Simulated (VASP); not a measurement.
# LiNb5 in VASP: single point with PBE

Aim: the single point of LiNb5 with PBE.

Program: VASP 6.6.1. These are calculated values, not measurements. Logs are shortened: lines on timing, memory, paths and dates and some standing lists are left out, and cuts for length are marked.

### 1 The cell of the first run

The cell holds a slab with vacuum, 6 atoms: a = 3.300 Å, b = 3.300 Å, c = 24.589 Å, α = 90.00°, β = 90.00°, γ = 90.00°.

### 2 Single point, PBE

Input file INCAR:

```
SYSTEM = LiNb5
PREC = Accurate
ENCUT = 520
EDIFF = 1E-7
ISMEAR = -1
SIGMA = 0.1
LREAL = .False.
LASPH = .True.
NELM = 80
ALGO = Normal
ISIF = 2
LWAVE = .False.
LCHARG = .False.
LDIPOL = .True.
IDIPOL = 3
DIPOL = 0.5 0.5 0.494
GGA = PE
NBANDS = 43
```

Input file KPOINTS:

```
Automatic mesh
0
Gamma
  10 10 1
  0 0 0
```

Input file POSCAR:

```
LiNb5
1.0
    3.3000000000      0.0000000000      0.0000000000
    0.0000000000      3.3000000000      0.0000000000
    0.0000000000      0.0000000000     24.5888076830
Nb Li
5 1
Direct
    0.0000000000      0.0000000000      0.3253512778
    0.5000000000      0.5000000000      0.3924549789
    0.0000000000      0.0000000000      0.4595586799
    0.5000000000      0.5000000000      0.5285881539
    0.0000000000      0.0000000000      0.5873938855
    0.5000000000      0.5000000000      0.6685690220
```

Potentials or basis: VASP PAW PBE potentials, release 64 (Nb_sv, Li_sv).

Run with:

```sh
cat potpaw_PBE.64/Nb_sv/POTCAR potpaw_PBE.64/Li_sv/POTCAR > POTCAR
mpirun -np 1 vasp_std > vasp.out
```

OUTCAR:

```text
SYSTEM = LiNb5
   PREC = Accurate
   ENCUT = 520
   EDIFF = 1E-7
   ISMEAR = -1
   LREAL = .False.
   LASPH = .True.
   NELM = 80
   ISIF = 2
   GGA = PE

 ion  position               nearest neighbor table
   1  0.000  0.000  0.325-   2 2.86   2 2.86   2 2.86   2 2.86
   2  0.500  0.500  0.392-   3 2.86   3 2.86   3 2.86   3 2.86   1 2.86   1 2.86   1 2.86   1 2.86

   3  0.000  0.000  0.460-   2 2.86   2 2.86   2 2.86   2 2.86   4 2.89   4 2.89   4 2.89   4 2.89

   4  0.500  0.500  0.529-   5 2.75   5 2.75   5 2.75   5 2.75   3 2.89   3 2.89   3 2.89   3 2.89

   5  0.000  0.000  0.587-   4 2.75   4 2.75   4 2.75   4 2.75
   6  0.500  0.500  0.669-

  LATTYP: Found a simple tetragonal cell.
 ALAT       =     3.3000000000
 C/A-ratio  =     7.4511538433

  Lattice vectors:

 A1 = (   3.3000000000,   0.0000000000,   0.0000000000)
 A2 = (   0.0000000000,   3.3000000000,   0.0000000000)
 A3 = (   0.0000000000,   0.0000000000,  24.5888076830)

Analysis of symmetry for initial positions (statically):
=====================================================================
 Subroutine PRICEL returns:
 Original cell was already a primitive cell.

 Routine SETGRP: Setting up the symmetry group for a
 simple tetragonal supercell.

 Subroutine GETGRP returns: Found  8 space group operations
 (whereof  8 operations were pure point group operations)
 out of a pool of 16 trial point group operations.

The static configuration has the point symmetry C_4v.

Analysis of symmetry for dynamics (positions and initial velocities):
=====================================================================
 Subroutine PRICEL returns:
 Original cell was already a primitive cell.

 Routine SETGRP: Setting up the symmetry group for a
 simple tetragonal supercell.

 Subroutine GETGRP returns: Found  8 space group operations
 (whereof  8 operations were pure point group operations)
 out of a pool of 16 trial point group operations.

The dynamic configuration has the point symmetry C_4v.

 Subroutine INISYM returns: Found  8 space group operations
 (whereof  8 operations are pure point group operations),
 and found     1 'primitive' translations

----------------------------------------------------------------------------------------

                                     Primitive cell

  volume of cell :     267.7721

  direct lattice vectors                    reciprocal lattice vectors
     3.300000000  0.000000000  0.000000000     0.303030303  0.000000000  0.000000000
     0.000000000  3.300000000  0.000000000     0.000000000  0.303030303  0.000000000
     0.000000000  0.000000000 24.588807683     0.000000000  0.000000000  0.040668910

  length of vectors
     3.300000000  3.300000000 24.588807683     0.303030303  0.303030303  0.040668910

  position of ions in fractional coordinates (direct lattice)
     0.000000000  0.000000000  0.325351278
     0.500000000  0.500000000  0.392454979
     0.000000000  0.000000000  0.459558680
     0.500000000  0.500000000  0.528588154
     0.000000000  0.000000000  0.587393885
     0.500000000  0.500000000  0.668569022

  ion indices of the primitive-cell ions
   primitive index   ion index
                 1           1
                 2           2
                 3           3
                 4           4
                 5           5
                 6           6

----------------------------------------------------------------------------------------

 KPOINTS: Automatic mesh

Automatic generation of k-mesh.
 Grid dimensions read from file:
 generate k-points for:   10   10    1

 Generating k-lattice:

  Cartesian coordinates                     Fractional coordinates (reciprocal lattice)
     0.030303030  0.000000000  0.000000000     0.100000000  0.000000000  0.000000000
     0.000000000  0.030303030  0.000000000     0.000000000  0.100000000  0.000000000
     0.000000000  0.000000000  0.040668910     0.000000000  0.000000000  1.000000000

  Length of vectors
     0.030303030  0.030303030  0.040668910

  Shift w.r.t. Gamma in fractional coordinates (k-lattice)
     0.000000000  0.000000000  0.000000000

 Subroutine IBZKPT returns following result:
 ===========================================

 Found     21 irreducible k-points:

 Following reciprocal coordinates:
            Coordinates               Weight
  0.000000  0.000000  0.000000      1.000000
  0.100000  0.000000  0.000000      4.000000
  0.200000  0.000000  0.000000      4.000000
  0.300000  0.000000  0.000000      4.000000
  0.400000  0.000000  0.000000      4.000000
  0.500000  0.000000  0.000000      2.000000
[... 13 lines left out ...]
  0.500000  0.400000  0.000000      4.000000
  0.500000  0.500000  0.000000      1.000000
   k-points           NKPTS =     21   k-points in BZ     NKDIM =     21   number of bands    NBANDS=     43
   number of dos      NEDOS =    301   number of ions     NIONS =      6
   total plane-waves  NPLWV = 150528
   dimension x,y,z NGX =    28 NGY =   28 NGZ =  192
   dimension x,y,z NGXF=    56 NGYF=   56 NGZF=  384
   ions per type =               5   1
   NGX,Y,Z   is equivalent  to a cutoff of  14.11, 14.11, 12.98 a.u.
   NGXF,Y,Z  is equivalent  to a cutoff of  28.21, 28.21, 25.96 a.u.
 SYSTEM =  LiNb5
   PREC   = accura    normal or accurate (medium, high low for compatibility)
   ISTART =      0    job   : 0-new  1-cont  2-samecut
   ICHARG =      2    charge: 1-file 2-atom 10-const
   ISPIN  =      1    spin polarized calculation?
   LNONCOLLINEAR =      F non collinear calculations
   LSORBIT =      F    spin-orbit coupling
   LASPH  =      T    aspherical Exc in radial PAW
   ENCUT  =  520.0 eV  38.22 Ry    6.18 a.u.   6.14  6.14 45.72*2*pi/ulx,y,z
   NELM   =     80;   NELMIN=  2; NELMDL= -5     # of ELM steps
   EDIFF  = 0.1E-06   stopping-criterion for ELM
   LREAL  =      F    real-space projection
   EDIFFG = 0.1E-05   stopping-criterion for IOM
   NSW    =      0    number of steps for IOM
   IBRION =     -1    ionic relax: 0-MD 1-quasi-New 2-CG
   NFREE  =      0    steps in history (QN), initial steepest desc. (CG)
   ISIF   =      2    stress and relaxation
   ISYM   =      2    0-nonsym 1-usesym 2-fastsym
   POTIM  = 0.5000    time-step for ionic-motion
   TEBEG  =    0.0;   TEEND  =   0.0 temperature during run
   PSTRESS=    0.0 pullay stress
   NELECT =      68.0000    total number of electrons
   NUPDOWN=      -1.0000    fix difference up-down
   EMIN   =  10.00;   EMAX   =-10.00  energy-range for DOS
   EFERMI =   0.00;   METHOD = LEGACY
   ISMEAR =    -1;   SIGMA  =   0.10  broadening in eV -4-tet -1-fermi 0-gaus
   EFERMI_NEDOS =   21; number of points for ismear=-14 and -15
   IALGO  =     38    algorithm
   IMIX   =      4    mixing-type and parameters
     AMIX     =   0.40;   BMIX     =  1.00
     AMIX_MAG =   1.60;   BMIX_MAG =  1.00
  volume/ion in A,a.u.               =      44.63       301.17
  Fermi-wavevector in a.u.,A,eV,Ry     =   1.036707  1.959092 14.623016  1.074761
  Thomas-Fermi vector in A             =   2.171110
   LORBIT       =      0    0 simple, 1 ext, 2 COOP (PROOUT), +10 PAW based schemes
   GGA     = PE    functional components
   LHFCALC =     F    Hartree Fock is set to
   AEXX    =    0.0000 exact exchange contribution
   IVDW    =     0    specifies the selected vdW correction
   LEPSILON=     F    determine dielectric tensor
   LRPA    =     F    only Hartree local field effects (RPA)
 non-spin polarized calculation
  energy-cutoff  :      520.00
  volume of cell :      267.77
 maximum number of plane-waves:      7256
 NGX is ok and might be reduce to    28
   NGX = 13   NGY = 13   NGZ = 91

 dipolmoment           0.000000      0.000000      0.007540 electrons x Angstroem

 number of electron      68.0000004 magnetization

 dipolmoment           0.000000      0.000000     -0.039085 electrons x Angstroem

 Free energy of the ion-electron system (eV)
  ---------------------------------------------------
  ext. energy  EPLUGINS =         0.00000000
  ---------------------------------------------------
  free energy    TOTEN  =       -50.27145466 eV

  energy without entropy =      -50.02995180  energy(sigma->0) =      -50.15070323

 E-fermi :   1.9856     XC(G=0):  -5.6081

 val. band max:        1.9803105952   @ k =   0.1000   0.0000   0.0000
 cond. band min:       1.9929291326   @ k =   0.3000   0.0000   0.0000
 fundamental gap:      0.0126185374
 Fermi energy:         1.9856457317

 k-point     1 :       0.0000    0.0000    0.0000
  band No.  band energies     occupation
      1     -53.0461      2.00000
      2     -52.6862      2.00000
      3     -52.4606      2.00000
      4     -52.2567      2.00000
      5     -52.0916      2.00000
      6     -44.5585      2.00000
[... 35 lines left out ...]
     42       4.2042      0.00000
     43       4.2103      0.00000

 k-point     2 :       0.1000    0.0000    0.0000
  band No.  band energies     occupation
      1     -53.0429      2.00000
      2     -52.6794      2.00000
      3     -52.4541      2.00000
      4     -52.2591      2.00000
      5     -52.0970      2.00000
      6     -44.5583      2.00000
[... 35 lines left out ...]
     42       3.6542      0.00000
     43       4.0609      0.00000

 k-point     3 :       0.2000    0.0000    0.0000
  band No.  band energies     occupation
      1     -53.0346      2.00000
      2     -52.6611      2.00000
      3     -52.4355      2.00000
      4     -52.2665      2.00000
      5     -52.1119      2.00000
      6     -44.5576      2.00000
[... 35 lines left out ...]
     42       3.9880      0.00000
     43       4.2502      0.00000

 k-point     4 :       0.3000    0.0000    0.0000
  band No.  band energies     occupation
      1     -53.0243      2.00000
      2     -52.6378      2.00000
      3     -52.4068      2.00000
      4     -52.2799      2.00000
      5     -52.1326      2.00000
      6     -44.5569      2.00000
[... 725 lines left out ...]
     42       5.4118      0.00000
     43       5.5128      0.00000

 k-point    20 :       0.5000    0.4000    0.0000
  band No.  band energies     occupation
      1     -52.9961      2.00000
      2     -52.5928      2.00000
      3     -52.3273      2.00000
      4     -52.3034      2.00000
      5     -52.1403      2.00000
      6     -44.5538      2.00000
[... 35 lines left out ...]
     42       5.3719      0.00000
     43       5.5406      0.00000

 k-point    21 :       0.5000    0.5000    0.0000
  band No.  band energies     occupation
      1     -52.9943      2.00000
      2     -52.5909      2.00000
      3     -52.3254      2.00000
      4     -52.3015      2.00000
      5     -52.1382      2.00000
      6     -44.5535      2.00000
[... 35 lines left out ...]
     42       5.4040      0.00000
     43       5.5300      0.00000

------------------------ aborting loop because EDIFF is reached ----------------------------------------

 vacuum level on the upper side and lower side of the slab       (xc-potential included)        -0.375         0.231

  FORCE on cell =-STRESS in cart. coord.  units (eV):
  Direction    XX          YY          ZZ          XY          YZ          ZX
  --------------------------------------------------------------------------------------
  -------------------------------------------------------------------------------------
  Total       -1.9848868     -1.9848868     -2.3263196      0.0000000      0.0000000      0.0000000
  in kB      -11.8762949    -11.8762949    -13.9192110      0.0000000      0.0000000      0.0000000
  external PRESSURE =     -12.5572670 kB  Pullay stress =       0.0000000 kB

 VOLUME and BASIS-vectors are now :
 -----------------------------------------------------------------------------
  energy-cutoff  :      520.00
  volume of cell :      267.77
      direct lattice vectors                 reciprocal lattice vectors
     3.300000000  0.000000000  0.000000000     0.303030303  0.000000000  0.000000000
     0.000000000  3.300000000  0.000000000     0.000000000  0.303030303  0.000000000
     0.000000000  0.000000000 24.588807683     0.000000000  0.000000000  0.040668910

 POSITION                                       TOTAL-FORCE (eV/Angst)
 -----------------------------------------------------------------------------------
      0.00000      0.00000      8.00000        -0.000000     -0.000000      1.281293
      1.65000      1.65000      9.65000         0.000000      0.000000     -1.254100
      0.00000      0.00000     11.30000         0.000000     -0.000000     -0.004259
      1.65000      1.65000     12.99735         0.000000      0.000000     -0.002367
      0.00000      0.00000     14.44332        -0.000000     -0.000000     -0.014341
      1.65000      1.65000     16.43932         0.000000     -0.000000     -0.006225
 -----------------------------------------------------------------------------------
    total drift:                                0.000000      0.000000      0.000380

  FREE ENERGIE OF THE ION-ELECTRON SYSTEM (eV)
  ---------------------------------------------------
  free  energy   TOTEN  =       -50.2714546576 eV

  energy  without entropy=      -50.0299517994  energy(sigma->0) =      -50.15070323

 vacuum level on the upper side and lower side of the slab         4.959         5.599
```

Wall time 6.2 min (1 thread of Intel Xeon 6975P-C (Granite Rapids), shared host); peak memory 0.48 GiB.

Results:

| Item | Value |
| --- | --- |
| Free energy | -50.2715 eV |
| Largest force | 1.281 eV/Å |
| Band gap on the k mesh | zero (bands 34 and 35 overlap by 0.41 eV) |

Forces in eV/Å, atoms in the order of the input:
```
Nb   0.000  0.000  1.281
Nb   0.000  0.000 -1.254
Nb   0.000  0.000 -0.004
Nb   0.000  0.000 -0.002
Nb   0.000  0.000 -0.014
Li   0.000  0.000 -0.006
```

Caveat: the cutoff is under 1.25 times the usual one of these potentials, so pressure, stress and relaxed cells hold a basis-set (Pulay) error.
